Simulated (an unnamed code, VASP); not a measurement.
# Cross-check of Ga2AsPHCl (H-GaAs-Cl chair under honeycomb GaP, AA) between VASP and the unnamed code, part 2 of 2

Wanted: the spread between two codes on one cell, functional and k mesh. Of the first pair: The structure shown is the start of the unnamed-code relaxation below; VASP solves that cell, so the two are compared at the walk's first step.

VASP 6.6.1 and the unnamed code.

So far: Starting point; the unnamed code: relaxation, PBEsol with D3(BJ); VASP: single point, PBEsol with D3(BJ), start cell, pair 1.

**3. VASP: single point, PBEsol with D3(BJ), start cell, pair 1 (continued)**

Level of this step: PBEsol with D3(BJ); plane waves and PAW (Cl, As, Ga_d, H, P) (VASP).

Numbers of over 12 decimals in the logs are rounded to 6 here.

OUTCAR, selected parts (step 3):

```text
ion  position               nearest neighbor table
   1  0.667  0.333  0.417-   2 2.21
   2  0.667  0.333  0.465-   1 2.21   3 2.41   3 2.41   3 2.41
   3  0.333  0.667  0.482-   5 1.53   2 2.41   2 2.41   2 2.41
   4  0.333  0.667  0.583-   6 2.31   6 2.31   6 2.31
   5  0.333  0.667  0.515-   3 1.53
   6  0.667  0.333  0.574-   4 2.31   4 2.31   4 2.31

  LATTYP: Found a hexagonal cell.
 ALAT       =     3.9382500000
 C/A-ratio  =    11.7801899321

 Subroutine GETGRP returns: Found  6 space group operations
 (whereof  6 operations were pure point group operations)

The static configuration has the point symmetry C_3v.

 Found     19 irreducible k-points:

   k-points           NKPTS =     19   k-points in BZ     NKDIM =     19   number of bands    NBANDS=     28

   dimension x,y,z NGX =    28 NGY =   28 NGZ =  320
   dimension x,y,z NGXF=    56 NGYF=   56 NGZF=  640

   ENCUT  =  400.0 eV  29.40 Ry    5.42 a.u.   6.42  6.42 75.66*2*pi/ulx,y,z

   NELECT =      44.0000    total number of electrons

 k-points in reciprocal lattice and weights: Automatic mesh
   0.00000000  0.00000000  0.00000000       0.007
   0.08333333  0.00000000  0.00000000       0.042
   0.16666667 -0.00000000  0.00000000       0.042
   0.25000000  0.00000000  0.00000000       0.042
   0.33333333 -0.00000000  0.00000000       0.042
   0.41666667  0.00000000  0.00000000       0.042
   0.50000000  0.00000000  0.00000000       0.021
   0.08333333  0.08333333  0.00000000       0.042
   0.16666667  0.08333333  0.00000000       0.083
[...]
0.33333333  0.25000000  0.00000000       0.083
   0.33333333  0.33333333  0.00000000       0.014

 dipolmoment           0.000000      0.000000     -0.105667 electrons x Angstroem

 average (electrostatic) potential at core
       1 -99.1631       2 -58.2239       3 -73.3140       4 -73.8426       5 -39.1071
       6 -91.6931

 E-fermi :  -3.2438

 k-point     1 :       0.0000    0.0000    0.0000
  band No.  band energies     occupation
    ...
     18      -5.9682      2.00000
     19      -4.6607      2.00000
     20      -4.6607      2.00000
     21      -3.7199      1.99985
     22      -3.7199      1.99985
     23      -2.8147      0.00038
     24      -2.0617      0.00000
     25      -1.1344      0.00000
     26      -0.1824      0.00000
     27       0.5598      0.00000
    ...

 k-point     2 :       0.0833    0.0000    0.0000
  band No.  band energies     occupation
    ...
     18      -6.0054      2.00000
     19      -5.3099      2.00000
     20      -4.7938      2.00000
     21      -4.2692      2.00000
     22      -3.8386      1.99999
     23      -2.2090      0.00000
     24      -1.5387      0.00000
     25      -1.0288      0.00000
     26      -0.1525      0.00000
     27       0.4901      0.00000
    ...

 k-point     3 :       0.1667   -0.0000    0.0000
  band No.  band energies     occupation
    ...
     18      -6.1082      2.00000
     19      -5.7688      2.00000
     20      -5.1128      2.00000
     21      -4.9388      2.00000
     22      -4.1135      2.00000
     23      -1.6250      0.00000
     24      -1.2909      0.00000
     25      -0.7126      0.00000
     26      -0.1565      0.00000
     27       0.7946      0.00000
    ...

 Edisp (eV)   -0.79974

  Total      -1.31099    -1.31099    -1.54141    -0.00000     0.00000    -0.00000
  in kB      -3.37067    -3.37067    -3.96311    -0.00000     0.00000    -0.00000
  external pressure =       -3.57 kB  Pullay stress =        0.00 kB

  energy-cutoff  :      400.00
  volume of cell :      623.15
      direct lattice vectors                 reciprocal lattice vectors
     3.938250000  0.000000000  0.000000000     0.253919888  0.146600696  0.000000000
    -1.969125000  3.410625000  0.000000000     0.000000000  0.293201393  0.000000000
     0.000000000  0.000000000 46.393333000     0.000000000  0.000000000  0.021554821

 POSITION                                       TOTAL-FORCE (eV/Angst)
 -----------------------------------------------------------------------------------
      1.96913      1.13687     19.35000         0.000000      0.000000      0.661517
      1.96913      1.13687     21.56000        -0.000000      0.000000     -0.590956
     -0.00000      2.27375     22.36333         0.000000     -0.000000     -0.432841
     -0.00000      2.27375     27.04333        -0.000000     -0.000000     -0.215189
     -0.00000      2.27375     23.89333         0.000000      0.000000      0.477173
      1.96913      1.13687     26.64333        -0.000000      0.000000      0.100296
 -----------------------------------------------------------------------------------
    total drift:                               -0.000005      0.000023     -0.000252

  FREE ENERGIE OF THE ION-ELECTRON SYSTEM (eV)
  ---------------------------------------------------
  free  energy   TOTEN  =       -24.0256096478 eV

  energy  without entropy=      -24.0256069570  energy(sigma->0) =      -24.02560830

 vacuum level on the upper side and lower side of the slab         0.869         2.292

 total charge
# of ion       s       p       d       tot
------------------------------------------
    1        1.601   3.433   0.000   5.034
    2        1.214   1.519   0.062   2.795
    3        0.898   0.940   9.997  11.835
    4        0.907   0.758   9.989  11.654
    5        0.526   0.011   0.000   0.537
    6        1.030   1.464   0.000   2.495
--------------------------------------------------
tot          6.177   8.125  20.048  34.350

[... 3 further parts left out ...]
```

**4. Differences**

Known differences besides the potentials themselves: the unnamed code cuts the interaction across the vacuum, VASP repeats the sheet with a dipole correction (LDIPOL); the data sets hold 54 valence electrons in the unnamed code (on its default PAW (the set named soft_2) files) and 44 in VASP; the cutoff is 420 eV in the unnamed code and 400 eV in VASP; the unnamed code makes its cores anew for this functional, VASP keeps those of its PBE data sets. Total energies have different zeros and are not compared.

Forces (eV/Å; atoms numbered as in POSCAR):

```
atom       unnamed x, y, z          VASP x, y, z
 Cl1   0.000, 0.000, 0.691   0.000, 0.000, 0.662
 As2  0.000, 0.000, -0.610  0.000, 0.000, -0.591
 Ga3  0.000, 0.000, -0.471  0.000, 0.000, -0.433
 Ga4  0.000, 0.000, -0.215  0.000, 0.000, -0.215
  H5   0.000, 0.000, 0.505   0.000, 0.000, 0.477
  P6   0.000, 0.000, 0.100   0.000, 0.000, 0.100
```

The forces differ by 14 meV/Å r.m.s., which is 5.3 % of the r.m.s. force of 0.264 eV/Å (both taken over all components). Where the cell holds vacuum, a pressure given here is an average over it and none of the material.

**5. The unnamed code: relaxation, PBEsol with D3(BJ)**

This run makes the geometry at which the two programs are then compared.

The structure compared here is the end of the unnamed-code relaxation.

This is the run of step 2 again, met here at its other cell.

**6. VASP: single point, PBEsol with D3(BJ), relaxed cell, pair 2**

The same cell, functional, mesh and smearing now go to VASP, with its own data sets.

INCAR reads:

```
SYSTEM = Ga2AsPHCl
PREC = Accurate
ENCUT = 400
EDIFF = 1E-06
NELM = 120
ISMEAR = -1
SIGMA = 0.05
LREAL = .FALSE.
ALGO = Normal
GGA = PS
IVDW = 12
NBANDS = 28
LORBIT = 11
LWAVE = .FALSE.
LCHARG = .FALSE.
ISIF = 2
LDIPOL = .TRUE.
IDIPOL = 3
DIPOL = 0.5 0.5 0.506
LVHAR = .TRUE.
LASPH = .TRUE.
GGA_COMPAT = .FALSE.
EFERMI = MIDGAP
NELMDL = -8
KPAR = 2
```

POSCAR reads:

```
Ga2AsPHCl
1.0
    3.9099016816      0.0000000000      0.0000000000
   -1.9549508408      3.3860741826      0.0000000000
    0.0000000000      0.0000000000     46.3933333358
Cl As Ga H P
1 1 2 1 1
Direct
    0.6666666667      0.3333333333      0.4220218081
    0.6666666667      0.3333333333      0.4687516378
    0.3333333333      0.6666666667      0.4861300761
    0.3333333333      0.6666666667      0.5648880549
    0.3333333333      0.6666666667      0.5202901883
    0.6666666667      0.3333333333      0.5739866354
```

KPOINTS reads:

```
Automatic mesh
0
Gamma
12 12 1
0 0 0
```

PAW data sets: Cl, As, Ga_d, H and P (PBE family, release 64).

Run with:

```
mpirun -np 2 vasp_std
```

The log of the run:

```text
[banner, memory and clock lines left out]
running    2 mpi-ranks, on    1 nodes
[...]
[... a notice as in an earlier step ...]

 LDA part: xc-table for (Slater+PW92), standard interpolation
 POSCAR, INCAR and KPOINTS ok, starting setup
[...]
entering main loop
       N       E                     dE             d eps       ncg     rms          rms(c)
DAV:   1     0.257274432107E+03    0.25727E+03   -0.15783E+04  1344   0.101E+03
DAV:   2     0.134315025210E+02   -0.24384E+03   -0.23956E+03  1452   0.231E+02
DAV:   3    -0.222802607627E+02   -0.35712E+02   -0.35392E+02  1328   0.906E+01
DAV:   4    -0.242091374651E+02   -0.19289E+01   -0.19217E+01  1564   0.238E+01
[...]
DAV:  25    -0.233109092488E+02   -0.40242E-05   -0.11374E-07   876   0.100E-03    0.130E-04
DAV:  26    -0.233109110620E+02   -0.18132E-05   -0.41308E-08   792   0.686E-04    0.115E-04
DAV:  27    -0.233109117157E+02   -0.65368E-06   -0.84872E-09   704   0.455E-04
   1 F= -.24184972E+02 E0= -.24184968E+02  d E =-.863302E-05
```

Parts of OUTCAR (step 6):

```text
 Edisp (eV)   -0.87406

  Total      -0.16731    -0.16731    -0.09649     0.00000     0.00000     0.00000
  in kB      -0.43644    -0.43644    -0.25170     0.00000     0.00000     0.00000
  external pressure =       -0.37 kB  Pullay stress =        0.00 kB

 POSITION                                       TOTAL-FORCE (eV/Angst)
 -----------------------------------------------------------------------------------
      1.95495      1.12869     19.57900         0.000000     -0.000000     -0.042610
      1.95495      1.12869     21.74695         0.000000     -0.000000      0.032670
     -0.00000      2.25738     22.55319        -0.000000      0.000000      0.028926
     -0.00000      2.25738     26.20704         0.000000     -0.000000      0.005909
     -0.00000      2.25738     24.13800         0.000000     -0.000000     -0.024215
      1.95495      1.12869     26.62915        -0.000000     -0.000000     -0.000680
 -----------------------------------------------------------------------------------
    total drift:                               -0.000006      0.000004     -0.000672

  FREE ENERGIE OF THE ION-ELECTRON SYSTEM (eV)
  ---------------------------------------------------
  free  energy   TOTEN  =       -24.1849719128 eV

  energy  without entropy=      -24.1849632798  energy(sigma->0) =      -24.18496760

[... 1 part as in an earlier step ...]

[... 2 further parts left out ...]
[key lines of the parts left out:]
E-fermi :  -3.3261
```

**7. Side by side**

What differs besides the data sets and the points named for the pairs above, as far as they apply: the data sets hold 54 valence electrons in the unnamed code (on its default PAW (the set named soft_2) files) and 44 in VASP. Total energies have different zeros and are not compared.

Compared:

```
              quantity  unnamed  VASP  difference
gap on the k mesh (eV)   0.886  0.894      -0.008
```

The largest component of a force difference here is 42 meV/Å. A gap on the mesh is an upper bound, since the band edges may lie between its points. Where the cell holds vacuum, a pressure given here is an average over it and none of the material.

**8. Outcome**

```
r.m.s. force difference (single point, PBEsol with D3(BJ), start cell, pair 1)   : 5.3 % of the r.m.s. force
r.m.s. force difference (single point, PBEsol with D3(BJ), relaxed cell, pair 2) : 15 meV/Å
```

The r.m.s. force difference is 5.3 % of the r.m.s. force (single point, PBEsol with D3(BJ), start cell, pair 1), beyond the 3 % picked in this series as the mark of a large difference. The data sets hold unlike numbers of valence electrons (54 in the unnamed code and 44 in VASP), so part of the differences may come from the potentials. What causes the difference of the single point, PBEsol with D3(BJ), start cell, pair 1 pair stays open here. What causes the difference of the single point, PBEsol with D3(BJ), relaxed cell, pair 2 pair stays open here. Such differences can come from data sets, numerical settings and the points named under the comparisons, not from the functional's error against experiment.

[Lines on the potential files, build, host, timing and source positions are cut from VASP's logs without a mark.]

[Logs are printed without paths, hosts, clocks, repeated set-up lines and the standing remarks that a program may print on its own settings, such as how far it seeks lower states.]

[Hosts, paths, dates, database ids (printed as entryN), source tags and the programs' standing remarks are cut or masked in the printed files.]

[VASP runs that did not converge can be left out without a line of their own.]
